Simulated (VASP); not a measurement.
Level of theory: PBEsol GGA, VASP's PBE PAW potentials (set 64) (plane waves; VASP 6.6.1).

VASP ran on this input.

**POSCAR**
```
SiC
1.0
  3.1446457200   0.0000000000   0.0000000000
  0.0000000000   3.1446457200   0.0000000000
  0.0000000000   0.0000000000   4.2933043023
Si C
2 2
direct
  0.0000000000   0.0000000000   1.0000000000
  0.5000000000   0.5000000000   0.5000000000
  0.5000000000   0.0000000000   0.2500000000
  1.0000000000   0.5000000000   0.7500000000
```

INCAR:
```
# general
SYSTEM              = SiC
PREC                = Accurate
ENCUT               = 620   # plane-wave cut-off (eV)
LREAL               = .FALSE.   # projection in real space or not
LASPH               = .TRUE.

# electronic loop
EDIFF               = 1E-6   # SCF stop (eV)
NELM                = 100   # most electronic steps
ALGO                = Normal   # blocked Davidson

# smearing
ISMEAR              = 0   # Gaussian
SIGMA               = 0.05   # width (eV)

# functional
GGA                 = PS   # PBEsol

# ions
IBRION              = 2   # conjugate gradients
NSW                 = 30   # most ionic steps
ISIF                = 3   # ions, shape and volume
EDIFFG              = -0.01   # ionic stop

# output
LWAVE               = .FALSE.
LCHARG              = .FALSE.

# other
LATTICE_CONSTRAINTS = .FALSE. .FALSE. .TRUE.
```

**KPOINTS**
```
kpoints
0
Gamma
  7 7 5
```

POTCAR, in this order: Si C (PBE.64 set). Program: vasp_std.

Output

**OSZICAR**
```
       N       E                     dE             d eps       ncg     rms          rms(c)
DAV:   1     0.383315941880E+02    0.38332E+02   -0.81199E+03   720   0.133E+03
DAV:   2    -0.318819743599E+02   -0.70214E+02   -0.63043E+02  1004   0.201E+02
DAV:   3    -0.351961460178E+02   -0.33142E+01   -0.32898E+01   940   0.427E+01
DAV:   4    -0.352388109059E+02   -0.42665E-01   -0.42637E-01   884   0.547E+00
DAV:   5    -0.352395974106E+02   -0.78650E-03   -0.78637E-03   944   0.707E-01    0.120E+01
DAV:   6    -0.319198763213E+02    0.33197E+01   -0.96587E+00   892   0.197E+01    0.544E+00
DAV:   7    -0.318178602402E+02    0.10202E+00   -0.88312E-01   932   0.624E+00    0.234E+00
DAV:   8    -0.317904655615E+02    0.27395E-01   -0.56089E-02   848   0.170E+00    0.494E-01
DAV:   9    -0.317880806913E+02    0.23849E-02   -0.72565E-03   872   0.606E-01    0.126E-01
DAV:  10    -0.317881860010E+02   -0.10531E-03   -0.52164E-04   880   0.173E-01    0.569E-02
DAV:  11    -0.317881855929E+02    0.40803E-06   -0.46142E-05   908   0.575E-02    0.125E-02
DAV:  12    -0.317881860784E+02   -0.48542E-06   -0.24767E-06   820   0.120E-02
   1 F= -.31788186E+02 E0= -.31788186E+02  d E =-.317882E+02
```

OUTCAR:
```
------------------------ aborting loop because EDIFF is reached ----------------------------------------
  FORCE on cell =-STRESS in cart. coord.  units (eV):
  Direction    XX          YY          ZZ          XY          YZ          ZX
  --------------------------------------------------------------------------------------
  Total       -2.1662912     -2.1662912     -0.0049647      0.0000000      0.0000000      0.0000000
  in kB      -81.7508549    -81.7508549     -0.1873549      0.0000000      0.0000000      0.0000000
  external PRESSURE =     -54.5630216 kB  Pullay stress =       0.0000000 kB
  volume of cell :       42.46
      direct lattice vectors                 reciprocal lattice vectors
     3.144645720  0.000000000  0.000000000     0.318000846  0.000000000  0.000000000
     0.000000000  3.144645720  0.000000000     0.000000000  0.318000846  0.000000000
     0.000000000  0.000000000  4.293304302     0.000000000  0.000000000  0.232920830
  FREE ENERGIE OF THE ION-ELECTRON SYSTEM (eV)
  ---------------------------------------------------
  free  energy   TOTEN  =       -31.7881860784 eV

  energy  without entropy=      -31.7881860784  energy(sigma->0) =      -31.78818608

 reached required accuracy - stopping structural energy minimisation
```
(Selected blocks of OUTCAR.)

File OUTCAR:
```
 val. band max:        7.9258432073   @ k =   0.0000   0.0000   0.0000

 cond. band min:       8.8295820837   @ k =   0.0000   0.0000   0.0000


 Fermi energy:         8.1798001741

 k-point     1 :       0.0000    0.0000    0.0000
  band No.  band energies     occupation
      1      -7.4506      2.00000
      2      -2.3231      2.00000
      3       0.3128      2.00000
      4       4.3711      2.00000
      5       4.3711      2.00000
      6       7.7022      2.00000
      7       7.7022      2.00000
      8       7.9258      2.00000
      9       8.8296      0.00000
     10      11.4835      0.00000
     11      13.6571      0.00000
     12      14.7832      0.00000

 k-point     2 :       0.1429    0.0000    0.0000
  band No.  band energies     occupation
      1      -7.1950      2.00000
      2      -2.2939      2.00000
      3       0.4877      2.00000
      4       3.2202      2.00000
      5       4.5658      2.00000
      6       6.6049      2.00000
      7       7.3977      2.00000
      8       7.6484      2.00000
      9       9.6582      0.00000
     10      12.7288      0.00000
     11      14.1473      0.00000
     12      14.7849      0.00000

 k-point     3 :       0.2857    0.0000    0.0000
  band No.  band energies     occupation
      1      -6.4418      2.00000
      2      -2.5843      2.00000
      3       0.7957      2.00000
      4       2.2633      2.00000
      5       4.6095      2.00000
      6       5.1197      2.00000
      7       6.0573      2.00000
      8       7.3876      2.00000
      9      10.7487      0.00000
     10      14.5740      0.00000
     11      14.8500      0.00000
     12      15.5336      0.00000

 k-point     4 :       0.4286    0.0000    0.0000
  band No.  band energies     occupation
      1      -5.2454      2.00000
      2      -3.7759      2.00000
      3       1.3913      2.00000
      4       2.7517      2.00000
      5       3.0046      2.00000
      6       4.4402      2.00000
...
```

The compound is SiC in the zinc blende structure. This cell is a film held at an in-plane strain of +2 % and +2 %. It holds two primitive cells, so the zinc blende X point along the film normal folds onto Γ: the conduction band minimum listed at Γ is that X valley, and the gap is indirect in the primitive cell.
